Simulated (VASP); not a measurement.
# BiCl3 (Fm-3m) in VASP: single point with PBE

Aim: the single point of BiCl3 with PBE.

Everything below comes from runs of VASP 6.6.1. Logs are shortened: lines on timing, memory, paths and dates and some standing lists are left out, and cuts for length are marked.

**1. The cell of the first run**

It takes space group Fm-3m (No. 225, cubic). Conventional cell: a = 7.059 Å, b = 7.059 Å, c = 7.059 Å, α = 90.00°, β = 90.00°, γ = 90.00°. Within 4.0 Å of Bi (site symmetry m-3m) lie 14 Cl at 3.06 to 3.53 Å. Within 4.0 Å of Cl (site symmetry m-3m) lie 8 Cl at 3.06 Å and 6 Bi at 3.53 Å. Within 4.0 Å of Cl (site symmetry -43m) lie 4 Bi at 3.06 Å and 10 Cl at 3.06 to 3.53 Å.

**2. Single point, PBE**

POSCAR

```
BiCl3
1.0
    0.0000000000      3.5295391202      3.5295391202
    3.5295391202      0.0000000000      3.5295391202
    3.5295391202      3.5295391202      0.0000000000
Bi Cl
1 3
Direct
    0.0000000000      0.0000000000      0.0000000000
    0.5000000000      0.5000000000      0.5000000000
    0.2500000000      0.2500000000      0.2500000000
    0.7500000000      0.7500000000      0.7500000000
```

INCAR.step1

```
SYSTEM = BiCl3
PREC = Accurate
ENCUT = 520
EDIFF = 1E-6
ISMEAR = 0
SIGMA = 0.02
LREAL = .FALSE.
LASPH = .TRUE.
NELM = 100
ALGO = Normal
ISIF = 2
LWAVE = .FALSE.
LCHARG = .TRUE.
GGA = PE
NBANDS = 26
```

KPOINTS.step1

```
Automatic mesh
0
G
  8 8 8
  0 0 0
```

INCAR.step2

```
SYSTEM = BiCl3
PREC = Accurate
ENCUT = 520
EDIFF = 1E-6
ISMEAR = -5
SIGMA = 0.02
LREAL = .FALSE.
LASPH = .TRUE.
NELM = 100
ALGO = Normal
ISIF = 2
LWAVE = .FALSE.
LCHARG = .FALSE.
GGA = PE
LORBIT = 11
NEDOS = 2001
ICHARG = 11
```

KPOINTS.step2

```
Automatic mesh
0
G
  12 12 12
  0 0 0
```

Potentials or basis: VASP PAW PBE potentials, release 64 (Bi_d, Cl).

The run is started by

```
$ cat potpaw_PBE.64/Bi_d/POTCAR potpaw_PBE.64/Cl/POTCAR > POTCAR
$ cp INCAR.step1 INCAR
$ cp KPOINTS.step1 KPOINTS
$ mpirun -np 1 vasp_std > vasp.out
$ cp INCAR.step2 INCAR
$ cp KPOINTS.step2 KPOINTS
$ mpirun -np 1 vasp_std > vasp.out
```

OUTCAR:

```text
SYSTEM = BiCl3
   PREC = Accurate
   ENCUT = 520
   EDIFF = 1E-6
   ISMEAR = -5
   LREAL = .FALSE.
   LASPH = .TRUE.
   NELM = 100
   ISIF = 2
   GGA = PE
   LORBIT = 11
   ICHARG = 11

 ion  position               nearest neighbor table
   1  0.000  0.000  0.000-   4 3.06   4 3.06   4 3.06   3 3.06   4 3.06   3 3.06   3 3.06   3 3.06

   2  0.500  0.500  0.500-
   3  0.250  0.250  0.250-   1 3.06   1 3.06   1 3.06   1 3.06
   4  0.750  0.750  0.750-   1 3.06   1 3.06   1 3.06   1 3.06

  LATTYP: Found a face centered cubic cell.
 ALAT       =     7.0590782404

  Lattice vectors:

 A1 = (   0.0000000000,   3.5295391202,   3.5295391202)
 A2 = (   3.5295391202,   0.0000000000,   3.5295391202)
 A3 = (   3.5295391202,   3.5295391202,   0.0000000000)

Analysis of symmetry for initial positions (statically):
=====================================================================
 Subroutine PRICEL returns:
 Original cell was already a primitive cell.

 Routine SETGRP: Setting up the symmetry group for a
 face centered cubic supercell.

 Subroutine GETGRP returns: Found 48 space group operations
 (whereof 48 operations were pure point group operations)
 out of a pool of 48 trial point group operations.

The static configuration has the point symmetry O_h .

Analysis of symmetry for dynamics (positions and initial velocities):
=====================================================================
 Subroutine PRICEL returns:
 Original cell was already a primitive cell.

 Routine SETGRP: Setting up the symmetry group for a
 face centered cubic supercell.

 Subroutine GETGRP returns: Found 48 space group operations
 (whereof 48 operations were pure point group operations)
 out of a pool of 48 trial point group operations.

The dynamic configuration has the point symmetry O_h .

 Subroutine INISYM returns: Found 48 space group operations
 (whereof 48 operations are pure point group operations),
 and found     1 'primitive' translations

----------------------------------------------------------------------------------------

                                     Primitive cell

  volume of cell :      87.9395

  direct lattice vectors                    reciprocal lattice vectors
     0.000000000  3.529539120  3.529539120    -0.141661555  0.141661555  0.141661555
     3.529539120  0.000000000  3.529539120     0.141661555 -0.141661555  0.141661555
     3.529539120  3.529539120  0.000000000     0.141661555  0.141661555 -0.141661555

  length of vectors
     4.991522093  4.991522093  4.991522093     0.245365011  0.245365011  0.245365011

  position of ions in fractional coordinates (direct lattice)
     0.000000000  0.000000000  0.000000000
     0.500000000  0.500000000  0.500000000
     0.250000000  0.250000000  0.250000000
     0.750000000  0.750000000  0.750000000

  ion indices of the primitive-cell ions
   primitive index   ion index
                 1           1
                 2           2
                 3           3
                 4           4

----------------------------------------------------------------------------------------

 KPOINTS: Automatic mesh

Automatic generation of k-mesh.
 Grid dimensions read from file:
 generate k-points for:   12   12   12

 Generating k-lattice:

  Cartesian coordinates                     Fractional coordinates (reciprocal lattice)
    -0.011805130  0.011805130  0.011805130     0.083333333  0.000000000  0.000000000
     0.011805130 -0.011805130  0.011805130     0.000000000  0.083333333  0.000000000
     0.011805130  0.011805130 -0.011805130     0.000000000  0.000000000  0.083333333

  Length of vectors
     0.020447084  0.020447084  0.020447084

  Shift w.r.t. Gamma in fractional coordinates (k-lattice)
     0.000000000  0.000000000  0.000000000

 TETIRR: Found    247 inequivalent tetrahedra from    10368

 Subroutine IBZKPT returns following result:
 ===========================================

 Found     72 irreducible k-points:

 Following reciprocal coordinates:
            Coordinates               Weight
  0.000000  0.000000  0.000000      1.000000
  0.083333  0.000000  0.000000      8.000000
  0.166667  0.000000  0.000000      8.000000
  0.250000  0.000000  0.000000      8.000000
  0.333333  0.000000  0.000000      8.000000
  0.416667  0.000000  0.000000      8.000000
[... 16 lines left out ...]
  0.500000  0.166667  0.000000     24.000000
 -0.416667  0.166667  0.000000     24.000000
 [... further k-points ...]
   k-points           NKPTS =     72   k-points in BZ     NKDIM =     72   number of bands    NBANDS=     22
   number of dos      NEDOS =   2001   number of ions     NIONS =      4
   total plane-waves  NPLWV =  64000
   dimension x,y,z NGX =    40 NGY =   40 NGZ =   40
   dimension x,y,z NGXF=    80 NGYF=   80 NGZF=   80
   ions per type =               1   3
   NGX,Y,Z   is equivalent  to a cutoff of  13.32, 13.32, 13.32 a.u.
   NGXF,Y,Z  is equivalent  to a cutoff of  26.64, 26.64, 26.64 a.u.
 SYSTEM =  BiCl3
   PREC   = accura    normal or accurate (medium, high low for compatibility)
   ISTART =      0    job   : 0-new  1-cont  2-samecut
   ICHARG =     11    charge: 1-file 2-atom 10-const
   ISPIN  =      1    spin polarized calculation?
   LNONCOLLINEAR =      F non collinear calculations
   LSORBIT =      F    spin-orbit coupling
   LASPH  =      T    aspherical Exc in radial PAW
   ENCUT  =  520.0 eV  38.22 Ry    6.18 a.u.   9.28  9.28  9.28*2*pi/ulx,y,z
   NELM   =    100;   NELMIN=  2; NELMDL=  0     # of ELM steps
   EDIFF  = 0.1E-05   stopping-criterion for ELM
   LREAL  =      F    real-space projection
   EDIFFG = 0.1E-04   stopping-criterion for IOM
   NSW    =      0    number of steps for IOM
   IBRION =     -1    ionic relax: 0-MD 1-quasi-New 2-CG
   NFREE  =      0    steps in history (QN), initial steepest desc. (CG)
   ISIF   =      2    stress and relaxation
   ISYM   =      2    0-nonsym 1-usesym 2-fastsym
   POTIM  = 0.5000    time-step for ionic-motion
   TEBEG  =    0.0;   TEEND  =   0.0 temperature during run
   PSTRESS=    0.0 pullay stress
   NELECT =      36.0000    total number of electrons
   NUPDOWN=      -1.0000    fix difference up-down
   EMIN   =  10.00;   EMAX   =-10.00  energy-range for DOS
   EFERMI =   0.00;   METHOD = LEGACY
   ISMEAR =    -5;   SIGMA  =   0.02  broadening in eV -4-tet -1-fermi 0-gaus
   EFERMI_NEDOS =   21; number of points for ismear=-14 and -15
   IALGO  =     38    algorithm
   IMIX   =      4    mixing-type and parameters
     AMIX     =   0.40;   BMIX     =  1.00
     AMIX_MAG =   1.60;   BMIX_MAG =  1.00
  volume/ion in A,a.u.               =      21.98       148.36
  Fermi-wavevector in a.u.,A,eV,Ry     =   1.215573  2.297100 20.104205  1.477617
  Thomas-Fermi vector in A             =   2.350955
   LORBIT       =     11    0 simple, 1 ext, 2 COOP (PROOUT), +10 PAW based schemes
   GGA     = PE    functional components
   LHFCALC =     F    Hartree Fock is set to
   AEXX    =    0.0000 exact exchange contribution
   IVDW    =     0    specifies the selected vdW correction
   LEPSILON=     F    determine dielectric tensor
   LRPA    =     F    only Hartree local field effects (RPA)
 non-spin polarized calculation
 Fermi weights with tetrahedron method with Bloechl corrections
  energy-cutoff  :      520.00
  volume of cell :       87.94
 maximum number of plane-waves:      2421
 NGX is ok and might be reduce to    40

 number of electron      35.9999999 magnetization

 Free energy of the ion-electron system (eV)
  ---------------------------------------------------
  ext. energy  EPLUGINS =         0.00000000
  ---------------------------------------------------
  free energy    TOTEN  =       -11.25813191 eV

  energy without entropy =      -11.25813191  energy(sigma->0) =      -11.25813191

 E-fermi :   4.8840     XC(G=0): -10.0725

 val. band max:        4.8710007145   @ k =  -0.2500   0.5000   0.2500
 cond. band min:       5.8795209876   @ k =   0.2500   0.2500   0.0000
 fundamental gap:      1.0085202731
 Fermi energy:         4.8839718960

 k-point     1 :       0.0000    0.0000    0.0000
  band No.  band energies     occupation
      1     -18.8023      2.00000
      2     -18.8023      2.00000
      3     -18.8023      2.00000
      4     -18.8002      2.00000
      5     -18.8002      2.00000
      6     -10.8416      2.00000
[... 14 lines left out ...]
     21       7.4830      0.00000
     22      11.1505      0.00000

 k-point     2 :       0.0833    0.0000    0.0000
  band No.  band energies     occupation
      1     -18.8025      2.00000
      2     -18.8022      2.00000
      3     -18.8022      2.00000
      4     -18.8002      2.00000
      5     -18.8002      2.00000
      6     -10.8063      2.00000
[... 14 lines left out ...]
     21       7.4451      0.00000
     22      11.3131      0.00000

 k-point     3 :       0.1667    0.0000    0.0000
  band No.  band energies     occupation
      1     -18.8030      2.00000
      2     -18.8019      2.00000
      3     -18.8019      2.00000
      4     -18.8001      2.00000
      5     -18.8001      2.00000
      6     -10.7027      2.00000
[... 14 lines left out ...]
     21       7.3432      0.00000
     22      11.7719      0.00000
[... 476 lines left out ...]
 k-point    23 :       0.5000    0.1667    0.0000
  band No.  band energies     occupation
      1     -18.8048      2.00000
      2     -18.8019      2.00000
      3     -18.8010      2.00000
      4     -18.7998      2.00000
      5     -18.7987      2.00000
      6      -9.9436      2.00000
[... 14 lines left out ...]
     21       7.4733      0.00000
     22      13.8415      0.00000

 k-point    24 :      -0.4167    0.1667    0.0000
  band No.  band energies     occupation
      1     -18.8045      2.00000
      2     -18.8022      2.00000
      3     -18.8010      2.00000
      4     -18.7995      2.00000
      5     -18.7990      2.00000
      6      -9.8687      2.00000
[... 14 lines left out ...]
     21       7.3650      0.00000
     22      13.9946      0.00000

 [... further k-points ...]
[... 5 lines left out ...]
  --------------------------------------------------------------------------------------
  -------------------------------------------------------------------------------------
  Total       -0.0600159     -0.0600159     -0.0600159      0.0000000     -0.0000000      0.0000000
  in kB       -1.0934348     -1.0934348     -1.0934348      0.0000000     -0.0000000      0.0000000
  external PRESSURE =      -1.0934348 kB  Pullay stress =       0.0000000 kB

 VOLUME and BASIS-vectors are now :
 -----------------------------------------------------------------------------
  energy-cutoff  :      520.00
  volume of cell :       87.94
      direct lattice vectors                 reciprocal lattice vectors
     0.000000000  3.529539120  3.529539120    -0.141661555  0.141661555  0.141661555
     3.529539120  0.000000000  3.529539120     0.141661555 -0.141661555  0.141661555
     3.529539120  3.529539120  0.000000000     0.141661555  0.141661555 -0.141661555

 POSITION                                       TOTAL-FORCE (eV/Angst)
 -----------------------------------------------------------------------------------
      0.00000      0.00000      0.00000        -0.000000     -0.000000     -0.000000
      3.52954      3.52954      3.52954        -0.000000     -0.000000     -0.000000
      1.76477      1.76477      1.76477        -0.000000      0.000000      0.000000
      5.29431      5.29431      5.29431         0.000000      0.000000     -0.000000
 -----------------------------------------------------------------------------------
    total drift:                               -0.000000     -0.000000     -0.000000

  FREE ENERGIE OF THE ION-ELECTRON SYSTEM (eV)
  ---------------------------------------------------
  free  energy   TOTEN  =       -11.2581319093 eV

  energy  without entropy=      -11.2581319093  energy(sigma->0) =      -11.25813191

 total charge

# of ion       s       p       d       tot
------------------------------------------
    1        1.655   0.704   9.946  12.304
    2        1.613   3.503   0.000   5.116
    3        1.620   3.442   0.000   5.062
    4        1.620   3.442   0.000   5.062
--------------------------------------------------
tot          6.507  11.091   9.946  27.544
```

Wall time 2.1 min (1 thread of Intel Xeon Platinum 8259CL at 2.50GHz (Skylake/Cascade Lake), shared host); peak memory 0.3 GiB.

Results:

| Item | Value |
| --- | --- |
| Valence electrons inside the program's atomic spheres | Bi 12.30; Cl 5.12, 5.06 (each value once) |

Caveat: spin-orbit coupling is left out, which moves the levels of the heavy elements.
